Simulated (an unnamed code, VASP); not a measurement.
# HfO2: VASP beside the unnamed code, part 2 of 2

Wanted: the spread between two codes on one cell, functional and k mesh. Of the first pair: The cell is taken from a series of runs on this material, whose earlier steps may have relaxed, scaled, displaced or heated it; both programs get it as it stands.

VASP 6.6.1 and the unnamed code.

So far. Step 3 (VASP: single point, PBE, pair 1): The run ends at a pressure of -4.63 GPa, with forces up to 1.9 eV/Å.

## 7. VASP: single point, PBE, pair 2

Level of this step: PBE; plane waves and PAW (Hf_pv, O) (VASP).

The same cell, functional and mesh now go to VASP, with its own data sets.

Input file INCAR:

```
SYSTEM = HfO2
PREC = Accurate
ENCUT = 520
EDIFF = 1E-06
NELM = 120
ISMEAR = 0
SIGMA = 0.01
LREAL = .FALSE.
ALGO = Normal
GGA = PE
NBANDS = 17
LASPH = .TRUE.
LORBIT = 11
LWAVE = .FALSE.
LCHARG = .FALSE.
ISIF = 2
LDIPOL = .TRUE.
IDIPOL = 3
DIPOL = 0.5 0.5 0.348
LVHAR = .TRUE.
GGA_COMPAT = .FALSE.
EFERMI = MIDGAP
NELMDL = -8
KPAR = 2
```

Input file POSCAR:

```
HfO2
1.0
    3.0246007359      0.0000000000      0.0000000000
   -1.5123003680      2.6193810736      0.0000000000
    0.0000000000      0.0000000000     28.7000000000
Hf O
1 2
Direct
    0.3333333333      0.6666666667      0.3484320557
    0.6666666666      0.3333333334      0.3896129144
    0.6666666666      0.3333333334      0.3072511970
```

Input file KPOINTS:

```
Automatic mesh
0
Gamma
12 12 1
0 0 0
```

Potentials, in the order of the species: Hf_pv and O (PBE family, release 64).

Run with:

```
> mpirun -np 2 vasp_std
```

Numbers of over 12 decimals in the logs are rounded to 6 here.

What it wrote:

```text
[... set-up lines as in an earlier step ...]
 entering main loop
       N       E                     dE             d eps       ncg     rms          rms(c)
DAV:   1     0.143094063658E+03    0.14309E+03   -0.10515E+04   806   0.968E+02
DAV:   2    -0.146846968544E+02   -0.15778E+03   -0.15082E+03   863   0.224E+02
DAV:   3    -0.329853797260E+02   -0.18301E+02   -0.18236E+02   827   0.796E+01
DAV:   4    -0.332625163332E+02   -0.27714E+00   -0.27618E+00   986   0.108E+01
[...]
DAV:  23    -0.280415521558E+02   -0.60861E-05   -0.20781E-07   733   0.121E-03    0.299E-04
DAV:  24    -0.280415544957E+02   -0.23399E-05   -0.54287E-08   705   0.651E-04    0.236E-04
DAV:  25    -0.280415553211E+02   -0.82531E-06   -0.10202E-08   602   0.354E-04
   1 F= -.28041555E+02 E0= -.28041555E+02  d E =0.000000E+00
```

Parts of OUTCAR (step 7):

```text
  Total        3.5420240      3.5420240     -0.4399811     -0.0000000      0.0000000      0.0000000
  in kB       24.9582106     24.9582106     -3.1002449     -0.0000000      0.0000000      0.0000000
  external PRESSURE =      15.6053921 kB  Pullay stress =       0.0000000 kB

 POSITION                                       TOTAL-FORCE (eV/Angst)
 -----------------------------------------------------------------------------------
     -0.00000      1.74625     10.00000         0.000000     -0.000000      0.000000
      1.51230      0.87313     11.18189        -0.000000      0.000000     -0.164594
      1.51230      0.87313      8.81811        -0.000000     -0.000000      0.164594
 -----------------------------------------------------------------------------------
    total drift:                                0.000001     -0.000000      0.000048

  FREE ENERGIE OF THE ION-ELECTRON SYSTEM (eV)
  ---------------------------------------------------
  free  energy   TOTEN  =       -28.0415553211 eV

  energy  without entropy=      -28.0415553211  energy(sigma->0) =      -28.04155532

[... 3 further parts left out ...]
[key lines of the parts left out:]
E-fermi :  -5.6529
```

The run ends at a pressure of 1.56 GPa, with forces up to 0.16 eV/Å.

## 8. Side by side

What differs besides the data sets and the points named for the pairs above, as far as they apply: fixed occupations in the unnamed code, narrow Gaussian smearing in VASP; the data sets hold 38 valence electrons in the unnamed code (on its PAW soft_1 files) and 22 in VASP. Total energies have different zeros and are not compared.

The two programs side by side:

```
              quantity  unnamed  VASP  difference
gap on the k mesh (eV)   2.222  2.187      +0.036
```

Forces (eV/Å; atoms numbered as in POSCAR):

```
atom      unnamed x, y, z          VASP x, y, z
 Hf1  0.000, 0.000, 0.000   0.000, 0.000, 0.000
  O2  0.000, 0.000, 0.000  0.000, 0.000, -0.165
  O3  0.000, 0.000, 0.000   0.000, 0.000, 0.165
```

The forces differ by 78 meV/Å r.m.s., where the r.m.s. force is 0.000 eV/Å in the unnamed code and 0.078 eV/Å in VASP: the atoms lie near their places of rest in the unnamed code, so a percentage would say little (all taken over all components). A gap on the mesh is an upper bound, since the band edges may lie between its points; neither run holds spin-orbit coupling, which can move the band edges of a compound of Hf. Where the cell holds vacuum, a pressure given here is an average over it and none of the material.

## 9. The unnamed code: relaxation, PBE

This run makes the geometry at which the two programs are then compared.

The structure compared here is the end of the unnamed-code relaxation.

Input file input.yaml:

```yaml
crystal:
  lattice:
    - [3.0557821868, 0.0, 0.0]
    - [-1.5278910934, 2.6463850022, 0.0]
    - [0.0, 0.0, 28.7]
  atoms:
    - { symbol: Hf, position: [0.3333333333, 0.6666666667, 0.3484320557] }
    - { symbol: O, position: [0.6666666667, 0.3333333333, 0.3892067657] }
    - { symbol: O, position: [0.6666666667, 0.3333333333, 0.3076573458] }
  periodic: [true, true, false]
kpoints:
  mp_grid: { grid: [12, 12, 1] }
hamiltonian:
  xc: pbe
  pseudopotentials: { kind: paw, paw: { folder: soft_1 } }
scf:
  occupations: { method: fixed }
output:
  forces: true
  stress: true
  eigenvalues: true
relax:
  adjacent_minimum: "off"
  f_tol: 0.001
  max_steps: 60
```

Run with:

```
> dft run input.yaml --threads 4 --pin off --max-ram 16384MiB --backend cpu --events-out ev --progress --plain --runs-dir out
```

What it wrote:

```text
[...]
Crystal: 3 atoms, lattice volume = 232.090 Å³
Basis set: ecut = 420 eV, 4511 PW (Γ), exchange–correlation on 48×48×384 points (8 copies of the dense FFT grid, shifted against one another)
Bands: 23, of which v1, the nominal top of the filled ones, is band 19 counted from 1 (18 counted from 0)
Symmetry: 12 space group operations
[...]
--- Relaxed structure (4 steps of the walk, 4 accepted, 0 SCFs on fresh bases) ---
  F+E_penalty+E_count = -16860.15441825 eV   max|allowed force component| = 2.120e-4 eV/Å
  cell:  # Å, volume = 232.0905 Å³
    - [3.055782, 0.0, 0.0]
    - [-1.527891, 2.646385, 0.0]
    - [0.0, 0.0, 28.7]
  atoms:
    - { symbol: Hf, position: [0.333333, 0.666667, 0.348432] }
    - { symbol: O, position: [0.666667, 0.333333, 0.389400] }
    - { symbol: O, position: [0.666667, 0.333333, 0.307464] }
[key lines of the parts left out:]
SCF converged after 4 iterations
Free energy (F): -16860.154418 eV
Fermi energy:    -8.355670 eV
P = ½ c Tr σ = 5.2651 N/m
```

It took 11 s on 4 threads of Arm Neoverse V2, shared host; peak memory 0.54 GiB.

## 10. VASP: single point, PBE, pair 3

The same cell, functional and mesh now go to VASP, with its own data sets.

INCAR is that of step 7.

Input file POSCAR:

```
HfO2
1.0
    3.0557821868      0.0000000000      0.0000000000
   -1.5278910934      2.6463850022      0.0000000000
    0.0000000000      0.0000000000     28.7000000000
Hf O
1 2
Direct
    0.3333333333      0.6666666667      0.3484320557
    0.6666666666      0.3333333334      0.3893997522
    0.6666666666      0.3333333334      0.3074643592
```

KPOINTS is that of step 7.

Run with:

```
> mpirun -np 2 vasp_std
```

What it wrote:

```text
[... set-up lines as in an earlier step ...]
 entering main loop
       N       E                     dE             d eps       ncg     rms          rms(c)
DAV:   1     0.147098326042E+03    0.14710E+03   -0.10371E+04   814   0.964E+02
DAV:   2    -0.148952826039E+02   -0.16199E+03   -0.15637E+03   937   0.220E+02
DAV:   3    -0.331694381125E+02   -0.18274E+02   -0.18221E+02   815   0.792E+01
DAV:   4    -0.334387309356E+02   -0.26929E+00   -0.26861E+00  1011   0.107E+01
[...]
DAV:  23    -0.281028040289E+02   -0.59120E-05   -0.20611E-07   724   0.121E-03    0.265E-04
DAV:  24    -0.281028059454E+02   -0.19165E-05   -0.37461E-08   682   0.598E-04    0.378E-04
DAV:  25    -0.281028069104E+02   -0.96500E-06   -0.11856E-08   625   0.364E-04
   1 F= -.28102807E+02 E0= -.28102807E+02  d E =0.000000E+00
```

From OUTCAR (step 10):

```text
  Total        2.1466299      2.1466299     -0.4306962      0.0000000      0.0000000      0.0000000
  in kB       14.8187117     14.8187117     -2.9732010      0.0000000      0.0000000      0.0000000
  external PRESSURE =       8.8880741 kB  Pullay stress =       0.0000000 kB

 POSITION                                       TOTAL-FORCE (eV/Angst)
 -----------------------------------------------------------------------------------
     -0.00000      1.76426     10.00000         0.000000     -0.000000     -0.000000
      1.52789      0.88213     11.17577        -0.000000      0.000000     -0.161298
      1.52789      0.88213      8.82423        -0.000000      0.000000      0.161298
 -----------------------------------------------------------------------------------
    total drift:                                0.000001     -0.000000      0.000063

  FREE ENERGIE OF THE ION-ELECTRON SYSTEM (eV)
  ---------------------------------------------------
  free  energy   TOTEN  =       -28.1028069104 eV

  energy  without entropy=      -28.1028069104  energy(sigma->0) =      -28.10280691

[... 1 part as in an earlier step ...]

[... 2 further parts left out ...]
[key lines of the parts left out:]
E-fermi :  -5.6059
```

The run ends at a pressure of 0.89 GPa, with forces up to 0.16 eV/Å.

## 11. Differences

What differs besides the data sets and the points named for the pairs above, as far as they apply: the data sets hold 38 valence electrons in the unnamed code (on its PAW soft_1 files) and 22 in VASP. Total energies have different zeros and are not compared.

Both answers:

```
              quantity  unnamed  VASP  difference
gap on the k mesh (eV)   2.165  2.130      +0.036
```

Forces (eV/Å; atoms numbered as in POSCAR):

```
atom      unnamed x, y, z          VASP x, y, z
 Hf1  0.000, 0.000, 0.000   0.000, 0.000, 0.000
  O2  0.000, 0.000, 0.000  0.000, 0.000, -0.161
  O3  0.000, 0.000, 0.000   0.000, 0.000, 0.161
```

The forces differ by 76 meV/Å r.m.s., where the r.m.s. force is 0.000 eV/Å in the unnamed code and 0.076 eV/Å in VASP: the atoms lie near their places of rest in the unnamed code, so a percentage would say little (all taken over all components). A gap on the mesh is an upper bound, since the band edges may lie between its points; neither run holds spin-orbit coupling, which can move the band edges of a compound of Hf. Where the cell holds vacuum, a pressure given here is an average over it and none of the material.

## 12. Results

| Property | Result |
| --- | --- |
| r.m.s. force difference (single point, PBE, pair 1) | 6.6 % of the r.m.s. force |
| r.m.s. force difference (single point, PBE, pair 2) | 78 meV/Å |
| r.m.s. force difference (single point, PBE, pair 3) | 76 meV/Å |

**Reading.** The r.m.s. force difference is 78 meV/Å (single point, PBE, pair 2), beyond the 12 meV/Å picked in this series as the mark of a large difference. The data sets hold unlike numbers of valence electrons (38 in the unnamed code and 22 in VASP), so part of the differences may come from the potentials. Single point, PBE, pair 1, VASP with the data sets Hf_sv and O: r.m.s. force difference goes from 58 to 36 meV/Å. What causes the difference of the single point, PBE, pair 2 pair stays open here. What causes the difference of the single point, PBE, pair 3 pair stays open here. 12 further pairs of this series are not shown here. How closely two codes agree says nothing of how well the functional describes the real material.

[Lines on the potential files, build, host, timing and source positions are cut from VASP's logs without a mark.]

[Logs are printed without paths, hosts, clocks, repeated set-up lines and the standing remarks that a program may print on its own settings, such as how far it seeks lower states.]

[Hosts, paths, dates, database ids (printed as entryN), source tags and the programs' standing remarks are cut or masked in the printed files.]

[VASP runs that did not converge can be left out without a line of their own.]
